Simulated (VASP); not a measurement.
# CaCrO3 (Pm-3m) in VASP: single point with PBE

Aim: the single point of CaCrO3 with PBE.

All numbers are computed with VASP 6.6.1; they aren't measurements. Logs are shortened: lines on timing, memory, paths and dates and some standing lists are left out, and cuts for length are marked.

## (1) Starting point

It takes space group Pm-3m (No. 221, cubic). Conventional cell: a = 3.780 Å, b = 3.780 Å, c = 3.780 Å, α = 90.00°, β = 90.00°, γ = 90.00°. Ca (site symmetry m-3m) has 12 O at 2.67 Å as nearest neighbours. Cr (site symmetry m-3m) is surrounded by 6 O at 1.89 Å. Around O (site symmetry 4/mmm) lie 2 Cr at 1.89 Å.

The cell was built by a generator and needn't be a form met in nature.

## (2) Single point, PBE, collinear spin, typed start

INCAR reads:

```
SYSTEM = CaCrO3
PREC = Accurate ; ENCUT = 520
EDIFF = 1E-7 ; ISMEAR = 0
SIGMA = 0.1 ; LREAL = .FALSE.
LASPH = .TRUE. ; NELM = 150
ALGO = Normal ; ISIF = 2
LWAVE = .FALSE. ; LCHARG = .TRUE.
ISPIN = 2 ; MAGMOM = 0 1.7 0 0 0
LORBIT = 11 ; LMAXMIX = 4
GGA = PE ; LELF = .TRUE.
LVHAR = .TRUE. ; NBANDS = 32
```

KPOINTS reads:

```
regular mesh
0
G
  10 10 10
  0 0 0
```

POSCAR reads:

```
CaCrO3
1.0
    3.7802595851      0.0000000000      0.0000000000
    0.0000000000      3.7802595851      0.0000000000
    0.0000000000      0.0000000000      3.7802595851
Ca Cr O
1 1 3
Direct
    0.5000000000      0.5000000000      0.5000000000
    0.0000000000      0.0000000000      0.0000000000
    0.5000000000      0.0000000000      0.0000000000
    0.0000000000      0.5000000000      0.0000000000
    0.0000000000      0.0000000000      0.5000000000
```

Potentials or basis: VASP PAW PBE potentials, release 64 (Ca_sv, Cr_pv, O).

Launch:

```bash
$ cat potpaw_PBE.64/Ca_sv/POTCAR potpaw_PBE.64/Cr_pv/POTCAR potpaw_PBE.64/O/POTCAR > POTCAR
$ mpirun -np 1 vasp_std > vasp.out
```

OUTCAR:

```text
SYSTEM = CaCrO3
   PREC = Accurate
   ENCUT = 520
   EDIFF = 1E-7
   ISMEAR = 0
   LREAL = .FALSE.
   LASPH = .TRUE.
   NELM = 150
   ISIF = 2
   ISPIN = 2
   LORBIT = 11
   GGA = PE

 ion  position               nearest neighbor table
   1  0.500  0.500  0.500-
   2  0.000  0.000  0.000-   3 1.89   4 1.89   5 1.89   5 1.89   4 1.89   3 1.89
   3  0.500  0.000  0.000-   2 1.89   2 1.89
   4  0.000  0.500  0.000-   2 1.89   2 1.89
   5  0.000  0.000  0.500-   2 1.89   2 1.89

  LATTYP: Found a simple cubic cell.
 ALAT       =     3.7802595851

  Lattice vectors:

 A1 = (   3.7802595851,   0.0000000000,   0.0000000000)
 A2 = (   0.0000000000,   3.7802595851,   0.0000000000)
 A3 = (   0.0000000000,   0.0000000000,   3.7802595851)

Analysis of symmetry for initial positions (statically):
=====================================================================
 Subroutine PRICEL returns:
 Original cell was already a primitive cell.

 Routine SETGRP: Setting up the symmetry group for a
 simple cubic supercell.

 Subroutine GETGRP returns: Found 48 space group operations
 (whereof 48 operations were pure point group operations)
 out of a pool of 48 trial point group operations.

The static configuration has the point symmetry O_h .

Analysis of symmetry for dynamics (positions and initial velocities):
=====================================================================
 Subroutine PRICEL returns:
 Original cell was already a primitive cell.

 Routine SETGRP: Setting up the symmetry group for a
 simple cubic supercell.

 Subroutine GETGRP returns: Found 48 space group operations
 (whereof 48 operations were pure point group operations)
 out of a pool of 48 trial point group operations.

The dynamic configuration has the point symmetry O_h .

Analysis of structural, dynamic, and magnetic symmetry:
=====================================================================
 Subroutine PRICEL returns:
 Original cell was already a primitive cell.

 Routine SETGRP: Setting up the symmetry group for a
 simple cubic supercell.

 Subroutine GETGRP returns: Found 48 space group operations
 (whereof 48 operations were pure point group operations)
 out of a pool of 48 trial point group operations.

The overall configuration has the point symmetry O_h .

 Subroutine INISYM returns: Found 48 space group operations
[... 131 lines left out ...]
   IVDW    =     0    specifies the selected vdW correction
   LEPSILON=     F    determine dielectric tensor
   LRPA    =     F    only Hartree local field effects (RPA)
 spin polarized calculation
 Gauss-broadening in eV      SIGMA  =   0.10
  energy-cutoff  :      520.00
  volume of cell :       54.02
 maximum number of plane-waves:      1472
   NGX = 15   NGY = 15   NGZ = 15

 number of electron      39.9999967 magnetization       1.9911728

 Free energy of the ion-electron system (eV)
  ---------------------------------------------------
  ext. energy  EPLUGINS =         0.00000000
  ---------------------------------------------------
  free energy    TOTEN  =       -38.07811963 eV

  energy without entropy =      -38.05257320  energy(sigma->0) =      -38.06534642

 E-fermi :   5.6935     XC(G=0): -11.4984

 val. band max:        5.6874312532   @ k =   0.4000   0.2000   0.0000
 cond. band min:       5.6937523482   @ k =   0.5000   0.4000   0.2000
 fundamental gap:      0.0063210949
 Fermi energy:         5.6934782763

 spin component 1

 k-point     1 :       0.0000    0.0000    0.0000
  band No.  band energies     occupation
      1     -39.4542      1.00000
      2     -39.4542      1.00000
      3     -39.4542      1.00000
      4     -34.4569      1.00000
      5     -15.4259      1.00000
      6     -15.4259      1.00000
[... 829 lines left out ...]
     31      12.7262      0.00000
     32      17.3763      0.00000

 [... further k-points ...]

 spin component 2

 k-point     1 :       0.0000    0.0000    0.0000
  band No.  band energies     occupation
      1     -37.4930      1.00000
      2     -37.4930      1.00000
      3     -37.4930      1.00000
      4     -34.4511      1.00000
      5     -15.4193      1.00000
      6     -15.4193      1.00000
[... 829 lines left out ...]
     31      12.8429      0.00000
     32      17.4559      0.00000

 [... further k-points ...]

------------------------ aborting loop because EDIFF is reached ----------------------------------------

  FORCE on cell =-STRESS in cart. coord.  units (eV):
  Direction    XX          YY          ZZ          XY          YZ          ZX
  --------------------------------------------------------------------------------------
  -------------------------------------------------------------------------------------
  Total        0.1865838      0.1865838      0.1865838      0.0000000     -0.0000000      0.0000000
  in kB        5.5337524      5.5337524      5.5337524      0.0000000     -0.0000000      0.0000000
  external PRESSURE =       5.5337524 kB  Pullay stress =       0.0000000 kB

 VOLUME and BASIS-vectors are now :
 -----------------------------------------------------------------------------
  energy-cutoff  :      520.00
  volume of cell :       54.02
      direct lattice vectors                 reciprocal lattice vectors
     3.780259585  0.000000000  0.000000000     0.264532098  0.000000000  0.000000000
     0.000000000  3.780259585  0.000000000     0.000000000  0.264532098  0.000000000
     0.000000000  0.000000000  3.780259585     0.000000000  0.000000000  0.264532098

 POSITION                                       TOTAL-FORCE (eV/Angst)
 -----------------------------------------------------------------------------------
      1.89013      1.89013      1.89013         0.000000      0.000000      0.000000
      0.00000      0.00000      0.00000         0.000000      0.000000      0.000000
      1.89013      0.00000      0.00000         0.000000      0.000000      0.000000
      0.00000      1.89013      0.00000         0.000000      0.000000      0.000000
      0.00000      0.00000      1.89013         0.000000      0.000000      0.000000
 -----------------------------------------------------------------------------------
    total drift:                               -0.000000      0.000000     -0.000000

  FREE ENERGIE OF THE ION-ELECTRON SYSTEM (eV)
  ---------------------------------------------------
  free  energy   TOTEN  =       -38.0781196326 eV

  energy  without entropy=      -38.0525732033  energy(sigma->0) =      -38.06534642

 total charge

# of ion       s       p       d       tot
------------------------------------------
    1        2.015   5.849   0.209   8.072
    2        0.368   6.485   4.073  10.925
    3        1.564   3.478   0.000   5.042
    4        1.564   3.478   0.000   5.042
    5        1.564   3.478   0.000   5.042
--------------------------------------------------
tot          7.073  22.769   4.281  34.123

 magnetization (x)

# of ion       s       p       d       tot
------------------------------------------
    1        0.001  -0.000   0.007   0.007
    2        0.008   0.012   1.798   1.819
    3       -0.000   0.022   0.000   0.022
    4       -0.000   0.022   0.000   0.022
    5       -0.000   0.022   0.000   0.022
--------------------------------------------------
tot          0.008   0.078   1.805   1.891
```

OSZICAR:

```text
N       E                     dE             d eps       ncg     rms          rms(c)
DAV:   1     0.443511739482E+03    0.44351E+03   -0.20701E+04  7168   0.132E+03
DAV:   2    -0.143162259971E+02   -0.45783E+03   -0.43147E+03  7936   0.414E+02
DAV:   3    -0.474643706900E+02   -0.33148E+02   -0.32709E+02 10040   0.118E+02
DAV:   4    -0.482352687662E+02   -0.77090E+00   -0.76706E+00  9888   0.150E+01
DAV:   5    -0.482472813269E+02   -0.12013E-01   -0.12011E-01  9344   0.154E+00    0.323E+01
DAV:   6    -0.425824776214E+02    0.56648E+01   -0.74881E+01  8480   0.659E+01    0.316E+01
DAV:   7    -0.396822734216E+02    0.29002E+01   -0.65971E+01  7816   0.691E+01    0.144E+01
DAV:   8    -0.384012087803E+02    0.12811E+01   -0.27950E+00  8056   0.136E+01    0.553E+00
DAV:   9    -0.380697113582E+02    0.33150E+00   -0.89561E-01  9312   0.817E+00    0.176E+00
DAV:  10    -0.380785515215E+02   -0.88402E-02   -0.91474E-02  7992   0.188E+00    0.954E-01
DAV:  11    -0.380799496401E+02   -0.13981E-02   -0.21241E-02  8560   0.130E+00    0.547E-01
DAV:  12    -0.380781928156E+02    0.17568E-02   -0.60701E-03  8128   0.794E-01    0.141E-01
DAV:  13    -0.380781172618E+02    0.75554E-04   -0.51059E-04  8792   0.173E-01    0.595E-02
DAV:  14    -0.380781176682E+02   -0.40646E-06   -0.55554E-05  8448   0.479E-02    0.322E-02
DAV:  15    -0.380781200223E+02   -0.23541E-05   -0.81082E-05  8104   0.881E-02    0.243E-02
DAV:  16    -0.380781199609E+02    0.61446E-07   -0.13725E-05  8160   0.353E-02    0.683E-03
DAV:  17    -0.380781196611E+02    0.29976E-06   -0.13729E-06  8584   0.957E-03    0.250E-03
DAV:  18    -0.380781196326E+02    0.28504E-07   -0.46982E-07  7032   0.592E-03
   1 F= -.38078120E+02 E0= -.38065346E+02  d E =-.255464E-01  mag=     1.9912
```

Run time: 2 min. Hardware: 1 thread of Intel Xeon Platinum 8488C (Sapphire Rapids), shared host; peak memory 0.28 GiB.

What came out:

```
Free energy                                           : -38.0781 eV
Pressure                                              : 0.6 GPa
Band gap on the k mesh                                : none (metal or under the smearing width)
Net moment                                            : 1.99 μB per cell
Site moments                                          : Ca +0.01; Cr +1.82; O +0.02 μB
Valence electrons inside the program's atomic spheres : Ca 8.07; Cr 10.93; O 5.04
```

Levels at points of the mesh, in eV from the Fermi level:
Spin up:
```tsv
k point	band 18	band 19	band 20	band 21	band 22	band 23	band 24	band 25
(0.00, 0.00, 0.00)	-2.07	-2.07	-1.79	-1.79	-1.79	0.42	0.42	3.78
(0.50, 0.00, 0.00)	-2.15	-2.15	-2.00	0.15	0.15	0.44	2.96	4.43
(0.50, 0.50, 0.00)	-3.27	-1.32	0.06	0.06	0.17	1.56	4.43	5.00
(0.50, 0.50, 0.50)	-1.22	-1.22	0.37	0.37	0.38	4.43	4.92	4.92
```
Spin down:
```csv
k point,band 15,band 16,band 17,band 18,band 19,band 20,band 21,band 22,band 23,band 24
"(0.00, 0.00, 0.00)",-2.38,-2.38,-1.76,-1.76,-1.76,0.03,0.03,0.03,1.50,1.50
"(0.50, 0.00, 0.00)",-3.89,-3.89,-3.24,-2.11,-2.11,0.15,1.52,1.89,1.89,3.84
"(0.50, 0.50, 0.00)",-4.22,-3.67,-3.17,-3.17,-1.22,1.86,1.86,2.16,2.55,5.49
"(0.50, 0.50, 0.50)",-5.71,-5.71,-1.12,-1.12,-1.12,2.36,2.36,2.36,4.95,4.95
```

Caveat: a cell with one magnetic atom can't hold antiferromagnetic order, which such compounds often take; semilocal functionals often make such compounds metallic where correlation or magnetic order opens a gap, which also shifts bond lengths. With open d or f shells a metallic result of PBE can be an artefact of self-interaction; +U or a hybrid may open a gap.
